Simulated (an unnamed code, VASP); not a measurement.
# SiCl3: VASP beside the unnamed code

Aim: how closely do two programs agree when they are given the same cell, functional and k mesh? The cell is generated by rule, not measured, and may not be a known phase. The cell is taken from a series of runs on this material, whose earlier steps may have relaxed, scaled, displaced or heated it; both programs get it as it stands.

Method: plane waves, with VASP 6.6.1 beside it; single point at PBE, in the unnamed code.

The structure was built from a prototype and need not be the compound's stable phase.

## 1. The structure

The structure is orthorhombic, space group Pmma (No. 51). The conventional cell has a = 9.470 Å, b = 4.735 Å, c = 4.735 Å, α = 90.00°, β = 90.00°, γ = 90.00°. Si has 5 Cl at 1.90 to 2.40 Å nearest. Cl has 1 Si at 1.90 Å nearest. Cl has 2 Si at 2.39 Å nearest. Nearest to Cl lie 2 Si at 2.40 Å. Farther neighbours and most contacts between anions are not listed.

## 2. VASP: single point, PBE

A single point gives forces, pressure and levels at one fixed geometry, so differences don't come from the geometry; what else differs is listed under the comparison.

Lines of VASP's logs that name or quote its potential files are left out.

Input file INCAR:

```
SYSTEM = SiCl3
PREC = Accurate
ENCUT = 500
EDIFF = 1E-06
NELM = 120
ISMEAR = 1
SIGMA = 0.2
LREAL = .FALSE.
ALGO = Normal
GGA = PE
NBANDS = 33
LORBIT = 11
LWAVE = .FALSE.
LCHARG = .FALSE.
ISIF = 2
LASPH = .TRUE.
GGA_COMPAT = .FALSE.
KPAR = 2
```

Input file POSCAR:

```
SiCl3
1.0
    4.7349396865      0.0000000000      0.0000000000
    0.0000000000      4.7349396865      0.0000000000
    0.0000000000      0.0000000000      9.4698793730
Si Cl
2 6
Direct
    0.9324173018      0.0000000000      0.0000000000
    0.0675826982      0.0000000000      0.5000000000
    0.5320657529      0.0000000000      0.0000000000
    0.4679342471      0.0000000000      0.5000000000
    0.0000000000      0.0000000000      0.2500000000
    0.0000000000      0.0000000000      0.7500000000
    0.0133403581      0.5000000000      0.0000000000
    0.9866596419      0.5000000000      0.5000000000
```

Input file KPOINTS:

```
Automatic mesh
0
Gamma
8 8 4
0 0 0
```

PAW data sets: Si and Cl (PBE family, release 64).

The run is started by

```
mpirun -np 2 vasp_std
```

Numbers of over 12 decimals in the logs are rounded to 6 here.

Log:

```text
[banner, memory and clock lines left out]
running    2 mpi-ranks, on    1 nodes
 distrk:  each k-point on    1 cores,    2 groups
 distr:  one band on    1 cores,    1 groups

 POSCAR found type information on POSCAR SiCl
 POSCAR found :  2 types and       8 ions
 LDA part: xc-table for (Slater+PW92), standard interpolation
 POSCAR, INCAR and KPOINTS ok, starting setup
 FFT: planning ... GRIDC
 FFT: planning ... GRID_SOFT
 FFT: planning ... GRID
 WAVECAR not read
 entering main loop
       N       E                     dE             d eps       ncg     rms          rms(c)
DAV:   1     0.345797160861E+03    0.34580E+03   -0.20901E+04  4950   0.124E+03
DAV:   2     0.511891639615E+01   -0.34068E+03   -0.32929E+03  6629   0.237E+02
DAV:   3    -0.267675809416E+02   -0.31886E+02   -0.31636E+02  6186   0.829E+01
DAV:   4    -0.273954450482E+02   -0.62786E+00   -0.62671E+00  6207   0.135E+01
DAV:   5    -0.274136671629E+02   -0.18222E-01   -0.18213E-01  6140   0.236E+00    0.180E+01
DAV:   6    -0.265651910916E+02    0.84848E+00   -0.14576E+00  5984   0.511E+00    0.104E+01
DAV:   7    -0.265051002915E+02    0.60091E-01   -0.89369E-01  6094   0.400E+00    0.217E+00
DAV:   8    -0.264890333998E+02    0.16067E-01   -0.12771E-01  5925   0.165E+00    0.100E+00
DAV:   9    -0.264900531157E+02   -0.10197E-02   -0.63245E-03  6178   0.432E-01    0.205E-01
DAV:  10    -0.264894190809E+02    0.63403E-03   -0.24096E-03  5972   0.221E-01    0.659E-02
DAV:  11    -0.264894237338E+02   -0.46528E-05   -0.24187E-04  6408   0.740E-02    0.493E-02
DAV:  12    -0.264894265477E+02   -0.28139E-05   -0.41340E-05  5950   0.298E-02    0.252E-02
DAV:  13    -0.264894289119E+02   -0.23642E-05   -0.12160E-05  5911   0.191E-02    0.838E-03
DAV:  14    -0.264894290142E+02   -0.10237E-06   -0.17999E-06  4800   0.626E-03
   1 F= -.26489429E+02 E0= -.26489632E+02  d E =0.609005E-03
```

From OUTCAR (step 2):

```text
ion  position               nearest neighbor table
   1  0.932  0.000  0.000-   3 1.90   5 2.39   6 2.39   7 2.40   7 2.40   3 2.84
   2  0.068  0.000  0.500-   4 1.90   5 2.39   6 2.39   8 2.40   8 2.40   4 2.84
   3  0.532  0.000  0.000-   1 1.90   1 2.84
   4  0.468  0.000  0.500-   2 1.90   2 2.84
   5  0.000  0.000  0.250-   1 2.39   2 2.39
   6  0.000  0.000  0.750-   1 2.39   2 2.39
   7  0.013  0.500  0.000-   1 2.40   1 2.40
   8  0.987  0.500  0.500-   2 2.40   2 2.40

  LATTYP: Found a simple tetragonal cell.
 ALAT       =     4.7349396865
 C/A-ratio  =     2.0000000000

 Subroutine GETGRP returns: Found  8 space group operations
 (whereof  4 operations were pure point group operations)

The static configuration has the point symmetry C_2v.
 The point group associated with its full space group is D_2h.

 Found     75 irreducible k-points:

   k-points           NKPTS =     75   k-points in BZ     NKDIM =     75   number of bands    NBANDS=     33

   dimension x,y,z NGX =    36 NGY =   36 NGZ =   70
   dimension x,y,z NGXF=    72 NGYF=   72 NGZF=  140

   ENCUT  =  500.0 eV  36.75 Ry    6.06 a.u.   8.63  8.63 17.27*2*pi/ulx,y,z

   NELECT =      50.0000    total number of electrons

 k-points in reciprocal lattice and weights: Automatic mesh
   0.00000000  0.00000000  0.00000000       0.004
   0.12500000  0.00000000  0.00000000       0.008
   0.00000000  0.12500000  0.00000000       0.008
   0.25000000  0.00000000  0.00000000       0.008
   0.00000000  0.25000000  0.00000000       0.008
   0.37500000  0.00000000  0.00000000       0.008
   0.00000000  0.37500000  0.00000000       0.008
   0.50000000  0.00000000  0.00000000       0.004
   0.00000000  0.50000000  0.00000000       0.004
[...]
-0.37500000  0.50000000  0.50000000       0.008
   0.50000000  0.50000000  0.50000000       0.004

 average (electrostatic) potential at core
       1 -89.1105       2 -89.1105       3 -94.6880       4 -94.6880       5 -93.9690
       6 -93.9690       7 -93.9652       8 -93.9652

 E-fermi :   1.6896

 k-point     1 :       0.0000    0.0000    0.0000
  band No.  band energies     occupation
    ...
     21      -0.9345      2.00000
     22      -0.7851      2.00000
     23      -0.7303      2.00000
     24      -0.5399      2.00000
     25      -0.5195      2.00000
     26       1.8538      0.00963
     27       4.6477     -0.00000
     28       6.5566      0.00000
     29       6.8183      0.00000
     30       7.0407      0.00000
    ...

 k-point     2 :       0.1250    0.0000    0.0000
  band No.  band energies     occupation
    ...
     21      -0.7954      2.00000
     22      -0.7899      2.00000
     23      -0.7598      2.00000
     24      -0.5393      2.00000
     25      -0.5163      2.00000
     26       1.9482     -0.06962
     27       4.6411     -0.00000
     28       6.7496      0.00000
     29       6.9924      0.00000
     30       7.2128      0.00000
    ...

 k-point     3 :       0.0000    0.1250    0.0000
  band No.  band energies     occupation
    ...
     21      -0.8302      2.00000
     22      -0.7539      2.00000
     23      -0.6237      2.00000
     24      -0.6132      2.00000
     25      -0.4053      2.00000
     26       1.9691     -0.06372
     27       4.5999     -0.00000
     28       6.7206      0.00000
     29       6.9274      0.00000
     30       7.1453      0.00000
    ...

  Total       20.6758106     -1.1112575     -0.3483920      0.0000000      0.0000000      0.0000000
  in kB      156.0270071     -8.3859439     -2.6290899      0.0000000      0.0000000      0.0000000
  external PRESSURE =      48.3373244 kB  Pullay stress =       0.0000000 kB

  energy-cutoff  :      500.00
  volume of cell :      212.31
      direct lattice vectors                 reciprocal lattice vectors
     4.734939686  0.000000000  0.000000000     0.211195932  0.000000000  0.000000000
     0.000000000  4.734939686  0.000000000     0.000000000  0.211195932  0.000000000
     0.000000000  0.000000000  9.469879373     0.000000000  0.000000000  0.105597966

 POSITION                                       TOTAL-FORCE (eV/Angst)
 -----------------------------------------------------------------------------------
      4.41494      0.00000      0.00000         2.943470      0.000000     -0.000000
      0.32000      0.00000      4.73494        -2.943470      0.000000     -0.000000
      2.51930      0.00000      0.00000        -3.424374      0.000000     -0.000000
      2.21564      0.00000      4.73494         3.424374      0.000000     -0.000000
      0.00000      0.00000      2.36747        -0.000000     -0.000000     -0.000000
      0.00000      0.00000      7.10241        -0.000000     -0.000000      0.000000
      0.06317      2.36747      0.00000         0.285650      0.000000     -0.000000
      4.67177      2.36747      4.73494        -0.285650      0.000000     -0.000000
 -----------------------------------------------------------------------------------
    total drift:                                0.000000      0.000000      0.000000

  FREE ENERGIE OF THE ION-ELECTRON SYSTEM (eV)
  ---------------------------------------------------
  free  energy   TOTEN  =       -26.4894290142 eV

  energy  without entropy=      -26.4900380194  energy(sigma->0) =      -26.48963202

 total charge
# of ion       s       p       d       tot
------------------------------------------
    1        0.815   0.683   0.000   1.497
    2        0.815   0.683   0.000   1.497
    3        1.614   3.615   0.000   5.229
    4        1.614   3.615   0.000   5.229
    5        1.608   3.498   0.000   5.106
    6        1.608   3.498   0.000   5.106
    7        1.609   3.493   0.000   5.102
    8        1.609   3.493   0.000   5.102
--------------------------------------------------
tot         11.290  22.579   0.000  33.869

[... 3 further parts left out ...]
```

The run ends at a pressure of 4.83 GPa, with forces up to 3.4 eV/Å.

## 3. The unnamed code: single point, PBE

Unnamed-code runs on norm-conserving files of PseudoDojo.

The same cell, functional, mesh and smearing now go to the unnamed code, which takes its cutoff from its data sets.

Input file input.yaml:

```yaml
crystal:
  lattice:
    - [4.7349396865, 0.0, 0.0]
    - [0.0, 4.7349396865, 0.0]
    - [0.0, 0.0, 9.469879373]
  atoms:
    - { symbol: Si, position: [-0.0675826982, 0.0, 0.0] }
    - { symbol: Si, position: [0.0675826982, 0.0, 0.5] }
    - { symbol: Cl, position: [0.5320657529, 0.0, 0.0] }
    - { symbol: Cl, position: [0.4679342471, 0.0, 0.5] }
    - { symbol: Cl, position: [0.0, 0.0, 0.25] }
    - { symbol: Cl, position: [0.0, 0.0, 0.75] }
    - { symbol: Cl, position: [0.0133403581, 0.5, 0.0] }
    - { symbol: Cl, position: [-0.0133403581, 0.5, 0.5] }
kpoints:
  mp_grid: { grid: [8, 8, 4] }
hamiltonian:
  xc: pbe
  pseudopotentials: { kind: nc }
scf:
  occupations: { method: methfessel_paxton, width: 0.2 }
output:
  forces: true
  stress: true
  eigenvalues: true
```

The run is started by

```
dft run input.yaml --threads 4 --pin off --max-ram 14336MiB --backend cpu --events-out ev --progress --plain --runs-dir out
```

Log:

```text
Engine: dft, aarch64-unknown-linux-gnu
Pseudopotentials: kind: nc
Pseudopotential: Si, nc, valence charge 4, recommended cutoff 489.804952 eV (normal), Si.nc.paw
Pseudopotential: Cl, nc, valence charge 7, recommended cutoff 789.130201 eV (normal), Cl.nc.paw (PseudoDojo's, or run here from an input of PseudoDojo's: the run reads no file of this project's for it)
Functional definition: PBE
  parameter kappa = 0.804
  parameter beta = 0.066725
  exchange = pbe_x(kappa = kappa, mu = beta*pi^2/3)
  correlation = pbe_c(beta = beta)
Crystal: 8 atoms, lattice volume = 212.311 Å³
Basis set: ecut = 789.130201 eV, 10735 PW (Γ), exchange–correlation on 90×90×180 points (8 copies of the dense FFT grid, shifted against one another)
Bands: 33, of which v1, the nominal top of the filled ones, is band 25 counted from 1 (24 counted from 0)
Symmetry: 8 space group operations
Space group: Pmma (ITA 51), of the structure as read, at distance tolerance 6.0e-5 Å
k-points: 75 of 256
Non-local potential: Si, projectors of the file, l = 0: 2, l = 1: 2, l = 2: 2
Non-local potential: Cl, projectors of the file, l = 0: 2, l = 1: 2, l = 2: 2
Initial density: superposition of atomic densities (chi_scale 0.1, normalization cell, long waves kept (reshape's long-wave potential 0.02 eV rms))
Initial wavefunctions: pseudopotential atomic-orbital guess
Functional: x = pbe(κ = 0.804, μ = 0.219515), c = pbe(β = 0.066725)
SCF iter   1: F=—  HF=-2912.680692 eV  |F-HF|=—  |Δ(HF+E_count)|=         —  Δρ=2.74e-2  dr2=1.52e0  ethr=3.10e-3  ⟨swp⟩=12.7  Hψ=17873  notcnv=0  defer=6
preconditioner: auto → LDOS  [metal: Δε(μ)=0.085 eV  Ē_g=11.691 eV  σ=0.200 eV  W_gap=0.35  n_scr=38 (ndim 8)  ℏωp=18.0 eV  f_vac=0.142  D(μ)=1.36/eV (n_scr^D=2)  β→1.0]
SCF iter   2: F=—  HF=-2912.364659 eV  |F-HF|=—  |Δ(HF+E_count)|=   3.16e-1  S|Δr|=    0.00e0  Δρ=1.15e-2  dr2=3.62e-1  ethr=3.04e-3  ⟨swp⟩=3.0  Hψ=5757  notcnv=0  defer=188
SCF iter   3: F=—  HF=-2912.239200 eV  |F-HF|=—  |Δ(HF+E_count)|=   1.25e-1  S|Δr|=    0.00e0  Δρ=2.33e-3  dr2=1.22e-2  ethr=7.23e-4  ⟨swp⟩=2.5  Hψ=4531  notcnv=0  defer=188
SCF iter   4: F=—  HF=-2912.236436 eV  |F-HF|=—  |Δ(HF+E_count)|=   2.76e-3  S|Δr|=    0.00e0  Δρ=5.27e-4  dr2=5.36e-4  ethr=2.44e-5  ⟨swp⟩=2.1  Hψ=3806  notcnv=0  defer=188
SCF iter   5: F=—  HF=-2912.236325 eV  |F-HF|=—  |Δ(HF+E_count)|=   1.11e-4  S|Δr|=    0.00e0  Δρ=1.33e-4  dr2=3.89e-5  ethr=1.07e-6  ⟨swp⟩=2.0  Hψ=4150  notcnv=0  defer=188
SCF iter   6: F=—  HF=-2912.236287 eV  |F-HF|=—  |Δ(HF+E_count)|=   3.73e-5  S|Δr|=    0.00e0  Δρ=3.52e-5  dr2=2.51e-6  ethr=7.78e-8  ⟨swp⟩=2.4  Hψ=4060  notcnv=0  defer=188
SCF iter   7: F=—  HF=-2912.236287 eV  |F-HF|=—  |Δ(HF+E_count)|=   3.52e-7  S|Δr|=    0.00e0  Δρ=9.47e-6  dr2=2.02e-7  ethr=5.03e-9  ⟨swp⟩=2.0  Hψ=4078  notcnv=0  defer=188
SCF iter   8: F=-2912.236287 eV  HF=-2912.236287 eV  |F-HF|=3.72e-9  |Δ(HF+E_count)|=   3.80e-8  S|Δr|=    0.00e0  Δρ=1.95e-6  dr2=7.98e-9  ethr=2.00e-10  ⟨swp⟩=17.3  Hψ=16645  notcnv=0
SCF 1 converged in 8 iterations: F = -2912.236287 eV  dr2 = 7.98e-9
SCF converged after 8 iterations
Stability not checked: this state was not tested for a lower state beside it, because cold or Methfessel-Paxton smearing, or corrected tetrahedra, fill the levels in a way that the test cannot read (fill_not_monotonic; see scf.lower_state_search)
Free energy (F): -2912.236287 eV
Harris-Foulkes:  -2912.236287 eV  (|F-HF|=3.72e-9)
Internal energy: -2912.236914 eV  (E = F + TS)
E sigma→0 (E₀):  -2912.236444 eV
Entropy (-TS):   0.000627 eV (0.078 meV/atom)
Fermi energy:    2.612886 eV
Step filling:    the computed levels leave a gap of 0.0762 eV = 0.4 smearing widths at the electron count; against every level under it full and every level over it empty, smearing changes F+E_penalty+E_count by -0.058 meV and its σ→0 estimate by -0.215 meV
--- Per-component energies (eV) ---
  E_band       = -213.886249
  E_kinetic    = 1001.055279
  E_local      = -2204.262912  (includes V_loc(G=0)·N_el)
  E_nonlocal   = 404.524600
  E_hartree    = 658.697851
  E_xc         = -817.309266
  E_vxc        = -732.598842  (∫ρ·V_xc dr)
  E_ewald      = -1954.942465
  E_smearing   = 0.000627  (= −TS)
  E_closure    = -0.000000  (closes the sum)
  Σ components = -2912.236287   (vs F -2912.236287, Δ=0.00e0)
--- Forces (eV/Å), atoms counted from 1 ---
  atom   1  Si     3.05686196     0.00000000     0.00000000
  atom   2  Si    -3.05686196     0.00000000     0.00000000
  atom   3  Cl    -3.53973183     0.00000000     0.00000000
  atom   4  Cl     3.53973183     0.00000000     0.00000000
  atom   5  Cl     0.00000000     0.00000000     0.00000000
  atom   6  Cl     0.00000000     0.00000000     0.00000000
  atom   7  Cl     0.28707881     0.00000000     0.00000000
  atom   8  Cl    -0.28707881     0.00000000     0.00000000
  max |Σ_I F_I| component: 5.00e-16 eV/Å
--- Stress (GPa, compression-positive) ---
       15.953386       0.000000       0.000000
        0.000000      -0.765354       0.000000
        0.000000       0.000000      -0.188538
  P = ⅓ Tr σ = 4.9998 GPa (49.998 kbar)
--- Band table (eV; the first three rows and the last of 75) ---
  k-point 0: bands = [... 21 lower, 0.1580, 0.2156, 0.4030, 0.4242, 2.7730, 5.5599, 7.4885, 7.6910, ... 4 higher]
  k-point 1: bands = [... 21 lower, 0.1612, 0.1958, 0.3089, 0.5500, 2.1724, 6.2612, 7.6757, 7.7120, ... 4 higher]
  k-point 2: bands = [... 21 lower, 0.0852, 0.1698, 0.1698, 1.1926, 1.1926, 7.5459, 7.5459, 7.7700, ... 4 higher]
  k-point 74: bands = [... 21 lower, 0.7299, 0.8204, 0.8204, 4.0631, 4.0631, 5.0101, 5.0101, 6.2430, ... 4 higher]
```

Elapsed: 22 s, on 4 threads of Arm Neoverse V1, shared host; peak memory 1.3 GiB.

The run ends at a pressure of 5.00 GPa, with forces up to 3.5 eV/Å.

## 4. Differences

Known differences besides the potentials themselves: the cutoff is 789.13 eV in the unnamed code and 500 eV in VASP. Total energies have different zeros and are not compared.

The two programs side by side:

| quantity | unnamed code | VASP | difference |
| --- | --- | --- | --- |
| pressure (GPa) | 5.00 | 4.83 | +0.17 |

Forces (eV/Å; atoms numbered as in POSCAR):

| atom | unnamed code x, y, z | VASP x, y, z |
| --- | --- | --- |
| Si1 | 3.057, 0.000, 0.000 | 2.943, 0.000, 0.000 |
| Si2 | -3.057, 0.000, 0.000 | -2.943, 0.000, 0.000 |
| Cl3 | -3.540, 0.000, 0.000 | -3.424, 0.000, 0.000 |
| Cl4 | 3.540, 0.000, 0.000 | 3.424, 0.000, 0.000 |
| Cl5 | 0.000, 0.000, 0.000 | 0.000, 0.000, 0.000 |
| Cl6 | 0.000, 0.000, 0.000 | 0.000, 0.000, 0.000 |
| Cl7 | 0.287, 0.000, 0.000 | 0.286, 0.000, 0.000 |
| Cl8 | -0.287, 0.000, 0.000 | -0.286, 0.000, 0.000 |

The forces differ by 47 meV/Å r.m.s., which is 3.6 % of the r.m.s. force of 1.31 eV/Å (both taken over all components).

## 5. What came out

```
r.m.s. force difference (single point, PBE) : 3.6 % of the r.m.s. force
```

What this shows: The r.m.s. force difference is 3.6 % of the r.m.s. force (single point, PBE), beyond the 3 % picked in this series as the mark of a large difference. What causes the difference of the single point, PBE pair stays open here. Such differences can come from data sets, numerical settings and the points named under the comparisons, not from the functional's error against experiment.

[Lines on the potential files, build, host, timing and source positions are cut from VASP's logs without a mark.]

[Logs are printed without paths, hosts, clocks, repeated set-up lines and the standing remarks that a program may print on its own settings, such as how far it seeks lower states.]

[Hosts, paths, dates, database ids (printed as entryN), source tags and the programs' standing remarks are cut or masked in the printed files.]
